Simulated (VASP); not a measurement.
Consider the following.

```
CELL_PARAMETERS angstrom
      7.15477     0.00000     0.00000
      0.00000     4.39494     0.00000
      0.00000     0.00000    26.74955
ATOMIC_POSITIONS crystal
  Cd 0.00000 0.00000 0.66600
  Cd 0.50000 0.50000 0.61857
  Cd 0.00000 0.50000 0.52372
  Cd 0.50000 0.00000 0.47629
  Cd 0.00000 0.00000 0.38143
  Cd 0.50000 0.50000 0.33400
  Se 0.37600 0.00000 0.66600
  Se 0.87600 0.50000 0.61857
  Se 0.37600 0.50000 0.52372
  Se 0.87600 0.00000 0.47629
  Se 0.37600 0.00000 0.38143
  Se 0.87600 0.50000 0.33400
```

Calculation: PBE GGA, VASP's PBE PAW potentials (set 64) (plane waves; VASP). Numerical set-up: PREC = Normal, EDIFF = 1E-5, 400 eV cut-off, 3×5×1 Γ-centred mesh, Gaussian smearing of 0.050 eV, potentials Cd Se.

The ions are relaxed. What does this cell relax into?

```
CELL_PARAMETERS angstrom
      7.15477     0.00000     0.00000
      0.00000     4.39494     0.00000
      0.00000     0.00000    26.74955
ATOMIC_POSITIONS crystal
  Cd 0.04847 0.00000 0.64225
  Cd 0.47872 0.50000 0.62313
  Cd 0.98568 0.50000 0.52081
  Cd 0.48568 0.00000 0.47919
  Cd 0.97872 0.00000 0.37687
  Cd 0.54847 0.50000 0.35775
  Se 0.38648 0.00000 0.67367
  Se 0.86511 0.50000 0.61692
  Se 0.36354 0.50000 0.52597
  Se 0.86354 0.00000 0.47403
  Se 0.36511 0.00000 0.38308
  Se 0.88648 0.50000 0.32633
```

How much energy does the relaxation gain?

The energy (σ→0) changes by -77.5 meV/atom, in 19 ionic steps.

| step | E(σ→0) (eV) | max force (eV/Å) | pressure (GPa) | volume (Å³) |
|---|---|---|---|---|
| 1 | -31.0847 | 1.149 | -0.48 | 841.13 |
| 2 | -31.2799 | 0.973 | -0.43 | 841.13 |
| 3 | -31.5676 | 0.659 | -0.19 | 841.13 |
| 4 | -31.5720 | 0.783 | -0.15 | 841.13 |
| 5 | -31.7332 | 0.338 | -0.23 | 841.13 |
| 6 | -31.8065 | 0.455 | -0.32 | 841.13 |
| 7 | -31.9053 | 0.299 | -0.37 | 841.13 |
| 8 | -31.9395 | 0.237 | -0.40 | 841.13 |
| 9 | -31.9587 | 0.160 | -0.38 | 841.13 |
| 10 | -31.9634 | 0.182 | -0.36 | 841.13 |
| 11 | -31.9790 | 0.104 | -0.32 | 841.13 |
| 12 | -31.9880 | 0.173 | -0.26 | 841.13 |
| 13 | -32.0024 | 0.116 | -0.27 | 841.13 |
| 14 | -32.0060 | 0.133 | -0.27 | 841.13 |
| 15 | -32.0119 | 0.069 | -0.22 | 841.13 |
| 16 | -32.0120 | 0.075 | -0.21 | 841.13 |
| 17 | -32.0143 | 0.034 | -0.20 | 841.13 |
| 18 | -32.0144 | 0.037 | -0.19 | 841.13 |
| 19 | -32.0150 | 0.024 | -0.21 | 841.13 |

The cell is a thin slab with vacuum, built from CdSe (wurtzite): (100) face.
